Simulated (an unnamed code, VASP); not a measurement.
# Cross-check of MgO between VASP and the unnamed code

One calculation is typed for both programs; each brings its own data sets. How far apart do they land? The cell is generated by rule, not measured, and may not be a known phase. The structure shown is the end of the unnamed-code relaxation below.

Program: the unnamed code. Level of theory: plane waves, with VASP 6.6.1 beside it; r2SCAN. Results are calculated unless marked as measured.

### 1. Starting point

It takes space group I4/mmm (No. 139, tetragonal). The conventional cell has a = 3.005 Å, b = 3.005 Å, c = 4.177 Å, α = 90.00°, β = 90.00°, γ = 90.00°. Nearest to O lie 6 Mg at 2.09 to 2.12 Å. Nearest to Mg lie 6 O at 2.09 to 2.12 Å. Farther neighbours and most contacts between anions are not listed.

### 2. The unnamed code: relaxation, r2SCAN

The unnamed code runs on its default PAW (the set named soft_2) files.

This run makes the geometry at which the two programs are then compared.

Input file input.yaml:

```yaml
crystal:
  lattice:
    - [3.005, 0.0, 0.0]
    - [0.0, 3.005, 0.0]
    - [0.0, 0.0, 4.2502017715]
  atoms:
    - { symbol: O, position: [0.0, 0.0, 0.0] }
    - { symbol: Mg, position: [0.5, 0.5, 0.0] }
    - { symbol: O, position: [0.5, 0.5, 0.5] }
    - { symbol: Mg, position: [0.0, 0.0, 0.5] }
kpoints:
  mp_grid: { grid: [8, 8, 6] }
scf:
  occupations: { method: fixed }
  max_iter: 120
hamiltonian:
  xc: r2scan
output: {}
relax:
  f_tol: 0.01
  max_steps: 40
  cell: { fix: [a, b, angles] }
```

The run is started by

```sh
$ dft run input.yaml --threads 4 --pin off --max-ram 10240MiB --backend cpu --events-out ev --progress --plain --runs-dir out
```

Numbers of over 12 decimals in the logs are rounded to 6 here.

Log:

```text
Engine: dft, x86_64-unknown-linux-gnu
Pseudopotentials: kind: paw
Pseudopotential: O, paw, valence charge 6, recommended cutoff 500 eV (meta_gga), O.paw
Pseudopotential: Mg, paw, valence charge 10, recommended cutoff 500 eV (meta_gga), Mg.paw
Functional definition: r2SCAN
  parameter k0 = 0.174
  parameter k1 = 0.065
  parameter a1 = 4.9479
  exchange = r2scan_x(k0 = k0, k1 = k1, a1 = a1)
  correlation = r2scan_c
Crystal: 4 atoms, lattice volume = 38.379 Å³
Basis set: ecut = 500 eV, 999 PW (Γ), exchange–correlation on 96×96×128 points (64 copies of the dense FFT grid, shifted against one another)
Bands: 20, of which v1, the nominal top of the filled ones, is band 16 counted from 1 (15 counted from 0)
Symmetry: 32 space group operations
Space group: I4/mmm (ITA 139), of the structure as read, at distance tolerance 3.4e-5 Å
k-points: 60 of 384
Non-local potential: O, projectors of the file, l = 0: 2, l = 1: 2, l = 2: 1
Non-local potential: Mg, projectors of the file, l = 0: 3, l = 1: 2, l = 2: 1
PAW form: soft (Blöchl's): semilocal exchange-correlation on the pseudo side does not see the compensation charge
PAW frozen core: O, regenerated for the run's functional (the file was generated under x = pbe(κ = 0.804, μ = 0.219515), c = pbe(β = 0.066725))
PAW frozen core: Mg, regenerated for the run's functional (the file was generated under x = pbe(κ = 0.804, μ = 0.219515), c = pbe(β = 0.066725))
PAW one-centre angular grid: O, 302 points (default); XC on 160 Gauss nodes
PAW one-centre angular grid: Mg, 302 points (default); XC on 224 Gauss nodes
Initial density: superposition of atomic densities (neutral atoms: chi_scale 0, normalization atom), corrected by the library's trained network
Initial wavefunctions: pseudopotential atomic-orbital guess
Functional: x = r2scan, c = r2scan; τ floored in thin density (d = 2e-4 eV/Å³)
SCF iter   1: F=—  HF=-4996.491170 eV  |F-HF|=—  |Δ(HF+E_count)|=         —  Δρ=9.92e-3  dr2=2.31e-2  dr2_τ=1.33e-1  ethr=1.77e-3  ⟨swp⟩=4.8  Hψ=5137  notcnv=0  defer=96
preconditioner: auto → none  [insulator: Δε(μ)=5.294 eV  Ē_g=16.988 eV  n_scr=14 (ndim 8)  ℏωp=24.0 eV  f_vac=0.000  ε∞_Penn≈3.0]
SCF iter   2: F=—  HF=-4996.650267 eV  |F-HF|=—  |Δ(HF+E_count)|=   1.59e-1  Δρ=4.80e-3  dr2=3.29e-3  dr2_τ=5.63e-4  ethr=7.21e-5  ⟨swp⟩=3.0  Hψ=2885  notcnv=0  defer=117
SCF iter   3: F=—  HF=-4996.650385 eV  |F-HF|=—  |Δ(HF+E_count)|=   1.19e-4  Δρ=1.05e-3  dr2=2.91e-4  dr2_τ=4.21e-5  ethr=1.03e-5  ⟨swp⟩=3.0  Hψ=2099  notcnv=0  defer=118
SCF iter   4: F=—  HF=-4996.650365 eV  |F-HF|=—  |Δ(HF+E_count)|=   2.00e-5  Δρ=4.26e-4  dr2=4.71e-5  dr2_τ=6.48e-6  ethr=9.10e-7  ⟨swp⟩=2.0  Hψ=1735  notcnv=0  defer=115
SCF iter   5: F=—  HF=-4996.650350 eV  |F-HF|=—  |Δ(HF+E_count)|=   1.54e-5  Δρ=3.00e-5  dr2=1.28e-7  dr2_τ=5.05e-8  ethr=1.47e-7  ⟨swp⟩=2.0  Hψ=1643  notcnv=0
SCF iter   6: F=-4996.650350 eV  HF=-4996.650350 eV  |F-HF|=8.52e-10  |Δ(HF+E_count)|=   2.48e-7  Δρ=7.89e-6  dr2=5.13e-9  dr2_τ=1.82e-9  ethr=3.13e-10  ⟨swp⟩=4.0  Hψ=3838  notcnv=0
SCF 1 converged in 6 iterations: F = -4996.650350 eV  dr2 = 5.13e-9
  greatest PAW one-centre occupation: 1.000 electrons in one spin orbital (limit 2), on the Mg atom at site 3 (counted from 0), in its partial waves of l = 0
relax step   1: F+E_penalty+E_count = -4996.65035006 eV  Δ(F+E_penalty+E_count) = +0.000e0 eV  max|allowed force component| = 8.322e-29 eV/Å  Δτ_max = 0.0000 Å  P = -5.034 GPa  Ω = 38.379 Å³  fix = [a, b, alpha, beta, gamma]  reactions: a -5.027, b -5.027 GPa  (6 SCF iters, dr2 threshold 1.00e-7 eV, accepted)
[...]
relax step   2: F+E_penalty+E_count = -4996.65572278 eV  Δ(F+E_penalty+E_count) = -5.373e-3 eV  max|allowed force component| = 7.063e-30 eV/Å  Δτ_max = 0.0000 Å  P = -4.280 GPa  Ω = 38.186 Å³  energy of the carried Pulay correction = +8.932e-5 eV  fix = [a, b, alpha, beta, gamma]  reactions: a -4.586, b -4.586 GPa  (4 SCF iters, dr2 threshold 4.00e-7 eV, accepted)
[...]
relax step   3: F+E_penalty+E_count = -4996.66133203 eV  Δ(F+E_penalty+E_count) = -5.609e-3 eV  max|allowed force component| = 2.174e-29 eV/Å  Δτ_max = 0.0000 Å  P = -2.097 GPa  Ω = 37.670 Å³  energy of the carried Pulay correction = +3.293e-4 eV  fix = [a, b, alpha, beta, gamma]  reactions: a -3.373, b -3.373 GPa  (5 SCF iters, dr2 threshold 4.00e-7 eV, accepted)
[...]
relax step   4: F+E_penalty+E_count = -4996.66138164 eV  Δ(F+E_penalty+E_count) = -4.961e-5 eV  max|allowed force component| = 3.205e-30 eV/Å  Δτ_max = 0.0000 Å  P = -2.331 GPa  Ω = 37.722 Å³  energy of the carried Pulay correction = +3.048e-4 eV  fix = [a, b, alpha, beta, gamma]  reactions: a -3.498, b -3.498 GPa  (3 SCF iters, dr2 threshold 4.00e-7 eV, accepted)
[...]
relax step   5: F+E_penalty+E_count = -4996.66103469 eV  Δ(F+E_penalty+E_count) = +3.469e-4 eV  max|allowed force component| = 5.060e-30 eV/Å  Δτ_max = 0.0000 Å  P = -2.322 GPa  Ω = 37.722 Å³  fix = [a, b, alpha, beta, gamma]  reactions: a -3.492, b -3.492 GPa  stress off target by 1.93e-2 GPa on what of the cell is left free  SCF on the basis re-selected at this cell (its energy is not comparable with the rows above)  (5 SCF iters)
basis re-selected at this cell: Δ(F+E_penalty+E_count) = +3.469e-4 eV, ΔP = +0.009 GPa vs the last step (what re-selecting the basis moved, of the pressure what is left beyond the Pulay correction that the steps carried, after the strain that the cell walked since its last selection, with what the two solves' SCF thresholds leave and, on support functions, any second-order correction that the steps lacked; it is no m [...]
SCF converged after 5 iterations
Free energy (F): -4996.661035 eV
Harris-Foulkes:  -4996.661035 eV  (|F-HF|=0.00e0)
Internal energy: -4996.661035 eV  (E = F + TS)
E sigma→0 (E₀):  -4996.661035 eV
Fermi energy:    7.614308 eV
--- Per-component energies (eV) ---
  E_band       = -628.693059
  E_kinetic    = 512.623691
  E_local      = -3222.482613  (includes V_loc(G=0)·N_el)
  E_nonlocal   = 285.024216
  E_hartree    = 1116.926957
  E_xc         = -206.299801
  E_vxc        = -297.775589  (∫ρ·V_xc dr)
  E_paw        = -912.018681  (= ΣΔE_a)
  E_vpaw       = -159.230754  (= ΣTr[D̂ρ^β])
  E_aug_tail   = 0.002116  (compensation charges beyond the density's cutoff)
  E_vtau       = 19.291958  (kinetic-family band-sum trace: ∫τ·v_τ [+ j·A + Jᵃ·Aᵃ] dr)
  E_ewald      = -2570.320622
  E_core_change = -0.116298  (= ΣΔE_core)
  E_smearing   = -0.000000  (= −TS)
  E_closure    = -0.000000  (closes the sum)
  Σ components = -4996.661035   (vs F -4996.661035, Δ=0.00e0)
--- Forces (eV/Å), atoms counted from 1 ---
  atom   1  O      0.00000000    -0.00000000     0.00000000
  atom   2  Mg    -0.00000000    -0.00000000     0.00000000
  atom   3  O     -0.00000000    -0.00000000    -0.00000000
  atom   4  Mg     0.00000000     0.00000000    -0.00000000
  max |Σ_I F_I| component: 5.00e-30 eV/Å
--- Stress (GPa, compression-positive) ---
       -3.491949       0.000000      -0.000000
        0.000000      -3.491949      -0.000000
       -0.000000      -0.000000       0.019340
  P = ⅓ Tr σ = -2.3215 GPa (-23.215 kbar)
--- Relaxed structure (4 steps of the walk, 4 accepted, 1 SCFs on fresh bases) ---
  F+E_penalty+E_count = -4996.66103469 eV   max|allowed force component| = 5.060e-30 eV/Å   (the final SCF, on the basis selected at the relaxed cell)
  cell:  # Å, volume = 37.7219 Å³
    - [3.005, 0, 0]
    - [0, 3.005, 0]
    - [0, 0, 4.177390]
  atoms:
    - { symbol: O, position: [0, 0, 0] }
    - { symbol: Mg, position: [0.5, 0.5, 0] }
    - { symbol: O, position: [0.5, 0.5, 0.5] }
    - { symbol: Mg, position: [0, 0, 0.5] }
```

Elapsed: 3.6 s, on 4 threads of Intel Xeon Platinum 8488C (Sapphire Rapids), shared host; peak memory 0.5 GiB.

### 3. VASP: single point, r2SCAN

The same cell, functional and mesh now go to VASP, with its own data sets.

Lines of VASP's logs that name or quote its potential files are left out.

Input file INCAR:

```
SYSTEM = MgO
PREC = Accurate
ENCUT = 660
EDIFF = 1E-06
NELM = 120
ISMEAR = 0
SIGMA = 0.01
LREAL = .FALSE.
ALGO = Normal
METAGGA = R2SCAN
LASPH = .TRUE.
NBANDS = 14
LORBIT = 11
LWAVE = .FALSE.
LCHARG = .FALSE.
ISIF = 2
GGA_COMPAT = .FALSE.
EFERMI = MIDGAP
LMIXTAU = .TRUE.
KPAR = 2
```

Input file POSCAR:

```
MgO
1.0
    3.0050000000      0.0000000000      0.0000000000
    0.0000000000      3.0050000000      0.0000000000
    0.0000000000      0.0000000000      4.1773904899
O Mg
2 2
Direct
    0.0000000000      0.0000000000      0.0000000000
    0.5000000000      0.5000000000      0.5000000000
    0.5000000000      0.5000000000      0.0000000000
    0.0000000000      0.0000000000      0.5000000000
```

Input file KPOINTS:

```
Automatic mesh
0
Gamma
8 8 6
0 0 0
```

The projector-augmented-wave data sets are O and Mg (PBE family, release 64).

The run is started by

```sh
$ mpirun -np 2 vasp_std
```

Log:

```text
[banner, memory and clock lines left out]
running    2 mpi-ranks, on    1 nodes
 distrk:  each k-point on    1 cores,    2 groups
 distr:  one band on    1 cores,    1 groups

 POSCAR found type information on POSCAR O Mg
 POSCAR found :  2 types and       4 ions
|                                                                             |
|               ----> ADVICE to this user running VASP <----                  |
|                                                                             |
|     You enforced a specific xc type in the INCAR file but a different       |
|     [... a line on the potential file left out ...]
|     I HOPE YOU KNOW WHAT YOU ARE DOING!                                     |
|                                                                             |

 LDA part: xc-table for (None), standard interpolation
 POSCAR, INCAR and KPOINTS ok, starting setup
 FFT: planning ... GRIDC
 FFT: planning ... GRID_SOFT
 FFT: planning ... GRID
 WAVECAR not read
 entering main loop
       N       E                     dE             d eps       ncg     rms          rms(c)
DAV:   1     0.560120267987E+02    0.56012E+02   -0.90460E+03  1680   0.130E+03
DAV:   2    -0.357884263789E+02   -0.91800E+02   -0.83472E+02  2258   0.234E+02
DAV:   3    -0.396959585371E+02   -0.39075E+01   -0.38904E+01  2058   0.485E+01
DAV:   4    -0.397116870396E+02   -0.15729E-01   -0.15727E-01  1914   0.357E+00
DAV:   5    -0.397117537423E+02   -0.66703E-04   -0.66702E-04  2040   0.236E-01    0.962E+00
DAV:   6    -0.325870277963E+02    0.71247E+01   -0.62861E+00  1692   0.195E+01    0.263E+00
DAV:   7    -0.318722326047E+02    0.71480E+00   -0.54714E-01  1710   0.777E+00    0.201E+00
DAV:   8    -0.342580275946E+02   -0.23858E+01   -0.50520E-01  1680   0.794E+00    0.142E+00
DAV:   9    -0.320798016776E+02    0.21782E+01   -0.30722E-01  1680   0.641E+00    0.216E-01
DAV:  10    -0.321385044403E+02   -0.58703E-01   -0.16630E-02  1794   0.150E+00    0.220E-01
DAV:  11    -0.321655403378E+02   -0.27036E-01   -0.25774E-03  1734   0.717E-01    0.314E-01
DAV:  12    -0.322943551147E+02   -0.12881E+00   -0.47067E-02  1680   0.187E+00    0.217E-01
DAV:  13    -0.323227647722E+02   -0.28410E-01   -0.11578E-02  1692   0.117E+00    0.310E-01
DAV:  14    -0.323227564235E+02    0.83487E-05   -0.10621E-04  1908   0.117E-01    0.327E-01
DAV:  15    -0.323210598223E+02    0.16966E-02   -0.23387E-03  1698   0.501E-01    0.959E-02
DAV:  16    -0.323220447674E+02   -0.98495E-03   -0.87519E-04  1728   0.359E-01    0.119E-02
DAV:  17    -0.323220401872E+02    0.45802E-05   -0.33379E-05  1788   0.789E-02    0.313E-03
DAV:  18    -0.323220506702E+02   -0.10483E-04   -0.93576E-06  1758   0.470E-02    0.246E-03
DAV:  19    -0.323220534912E+02   -0.28210E-05   -0.96665E-07  1434   0.154E-02    0.320E-04
DAV:  20    -0.323220537916E+02   -0.30035E-06   -0.53132E-07  1128   0.897E-03
   1 F= -.32322054E+02 E0= -.32322054E+02  d E =0.000000E+00
```

Parts of OUTCAR (step 3):

```text
ion  position               nearest neighbor table
   1  0.000  0.000  0.000-   4 2.09   4 2.09   3 2.12   3 2.12   3 2.12   3 2.12
   2  0.500  0.500  0.500-   3 2.09   3 2.09   4 2.12   4 2.12   4 2.12   4 2.12
   3  0.500  0.500  0.000-   2 2.09   2 2.09   1 2.12   1 2.12   1 2.12   1 2.12   4 2.98   4 2.98
                             4 2.98   4 2.98   4 2.98   4 2.98   4 2.98   4 2.98
   4  0.000  0.000  0.500-   1 2.09   1 2.09   2 2.12   2 2.12   2 2.12   2 2.12   3 2.98   3 2.98
                             3 2.98   3 2.98   3 2.98   3 2.98   3 2.98   3 2.98

  LATTYP: Found a simple tetragonal cell.
 ALAT       =     3.0050000000
 C/A-ratio  =     1.3901465857

 Subroutine GETGRP returns: Found 16 space group operations
 (whereof 16 operations were pure point group operations)

The static configuration has the point symmetry D_4h.

 Found     60 irreducible k-points:

   k-points           NKPTS =     60   k-points in BZ     NKDIM =     60   number of bands    NBANDS=     14

   dimension x,y,z NGX =    28 NGY =   28 NGZ =   36
   dimension x,y,z NGXF=    56 NGYF=   56 NGZF=   72

   ENCUT  =  660.0 eV  48.51 Ry    6.96 a.u.   6.29  6.29  8.75*2*pi/ulx,y,z

   NELECT =      16.0000    total number of electrons

 k-points in reciprocal lattice and weights: Automatic mesh
   0.00000000  0.00000000  0.00000000       0.003
   0.12500000  0.00000000  0.00000000       0.010
   0.25000000  0.00000000  0.00000000       0.010
   0.37500000  0.00000000  0.00000000       0.010
   0.50000000  0.00000000  0.00000000       0.005
   0.12500000  0.12500000  0.00000000       0.010
   0.25000000  0.12500000  0.00000000       0.021
   0.37500000  0.12500000  0.00000000       0.021
   0.50000000  0.12500000  0.00000000       0.010
[...]
0.50000000  0.37500000  0.50000000       0.010
   0.50000000  0.50000000  0.50000000       0.003

 average (electrostatic) potential at core
       1 -73.3595       2 -73.3595       3 -38.4096       4 -38.4096

 E-fermi :   5.4647

 k-point     1 :       0.0000    0.0000    0.0000
  band No.  band energies     occupation
    ...
      4       1.2936      2.00000
      5       1.2936      2.00000
      6       2.6754      2.00000
      7       2.7160      2.00000
      8       2.7160      2.00000
      9       8.2134      0.00000
     10      12.6060      0.00000
     11      13.6488      0.00000
     12      17.0423      0.00000
     13      19.4291      0.00000
    ...

 k-point     2 :       0.1250    0.0000    0.0000
  band No.  band energies     occupation
    ...
      4       0.8727      2.00000
      5       1.3491      2.00000
      6       2.1053      2.00000
      7       2.5473      2.00000
      8       2.6660      2.00000
      9       8.8583      0.00000
     10      13.0049      0.00000
     11      14.1613      0.00000
     12      16.8636      0.00000
     13      18.1927      0.00000
    ...

 k-point     3 :       0.2500    0.0000    0.0000
  band No.  band energies     occupation
    ...
      4       0.0191      2.00000
      5       0.9088      2.00000
      6       1.5077      2.00000
      7       2.1550      2.00000
      8       2.5209      2.00000
      9      10.2160      0.00000
     10      13.6168      0.00000
     11      15.4783      0.00000
     12      16.4084      0.00000
     13      16.6349      0.00000
    ...

  Total       -1.1614226     -1.1614226     -0.3358131      0.0000000     -0.0000000      0.0000000
  in kB      -49.3295122    -49.3295122    -14.2631092      0.0000000     -0.0000000      0.0000000
  external PRESSURE =     -37.6407112 kB  Pullay stress =       0.0000000 kB

  energy-cutoff  :      660.00
  volume of cell :       37.72
      direct lattice vectors                 reciprocal lattice vectors
     3.005000000  0.000000000  0.000000000     0.332778702  0.000000000  0.000000000
     0.000000000  3.005000000  0.000000000     0.000000000  0.332778702  0.000000000
     0.000000000  0.000000000  4.177390490     0.000000000  0.000000000  0.239383893

 POSITION                                       TOTAL-FORCE (eV/Angst)
 -----------------------------------------------------------------------------------
      0.00000      0.00000      0.00000         0.000000      0.000000     -0.000000
      1.50250      1.50250      2.08870        -0.000000     -0.000000      0.000000
      1.50250      1.50250      0.00000         0.000000      0.000000     -0.000000
      0.00000      0.00000      2.08870         0.000000      0.000000     -0.000000
 -----------------------------------------------------------------------------------
    total drift:                                0.000000      0.000000      0.000000

  FREE ENERGIE OF THE ION-ELECTRON SYSTEM (eV)
  ---------------------------------------------------
  free  energy   TOTEN  =       -32.3220537916 eV

  energy  without entropy=      -32.3220537916  energy(sigma->0) =      -32.32205379

 total charge
# of ion       s       p       d       tot
------------------------------------------
    1        1.541   3.585   0.000   5.126
    2        1.541   3.585   0.000   5.126
    3        0.138   0.171   0.072   0.381
    4        0.138   0.171   0.072   0.381
--------------------------------------------------
tot          3.358   7.513   0.144  11.015

[... 3 further parts left out ...]
```

The run ends at a pressure of -3.76 GPa.

### 4. Differences

Known differences besides the potentials themselves: VASP keeps PBE cores, the unnamed code makes them for the functional; fixed occupations in the unnamed code, narrow Gaussian smearing in VASP; the data sets hold 32 valence electrons in the unnamed code (on its default PAW (the set named soft_2) files) and 16 in VASP; the cutoff is 500 eV in the unnamed code and 660 eV in VASP; the unnamed code's pressure holds a Pulay correction, VASP's none. Total energies have different zeros and are not compared.

The two programs side by side:

```tsv
quantity	unnamed code	VASP	difference
pressure (GPa)	-2.32	-3.76	+1.44
gap on the k mesh (eV)	5.518	5.497	+0.021
```

A gap on the mesh is an upper bound, since the band edges may lie between its points.

### 5. Further runs

Further runs change the set-up of one program: the unnamed code's method, potentials or start, or VASP's data sets, cutoff or form of LDA. The table gives the unnamed code less VASP for each quantity, since a change that brings one quantity closer may part another.

```tsv
run	pressure (GPa)	gap on the k mesh (eV)
as above	1.4	0.021
VASP with the data sets O and Mg_sv	0.036	-0.029
```

### 6. Results

| Quantity | Value |
| --- | --- |
| difference in pressure (single point, r2SCAN) | 1.4 GPa |

The difference in pressure is 1.4 GPa (single point, r2SCAN), beyond the 1 GPa picked in this series as the mark of a large difference. The data sets hold unlike numbers of valence electrons (32 in the unnamed code and 16 in VASP), so part of the differences may come from the potentials. Single point, r2SCAN, VASP with the data sets O and Mg_sv: the difference in pressure goes from 1.4 to 0.036 GPa; the difference in gap on the k mesh goes from 0.021 to -0.029 eV. Such differences can come from data sets, numerical settings and the points named under the comparisons, not from the functional's error against experiment.

[Lines on the potential files, build, host, timing and source positions are cut from VASP's logs without a mark.]

[Logs are printed without paths, hosts, clocks, repeated set-up lines and the standing remarks that a program may print on its own settings, such as how far it seeks lower states.]

[Hosts, paths, dates, database ids (printed as entryN), source tags and the programs' standing remarks are cut or masked in the printed files.]

[VASP runs that did not converge can be left out without a line of their own.]
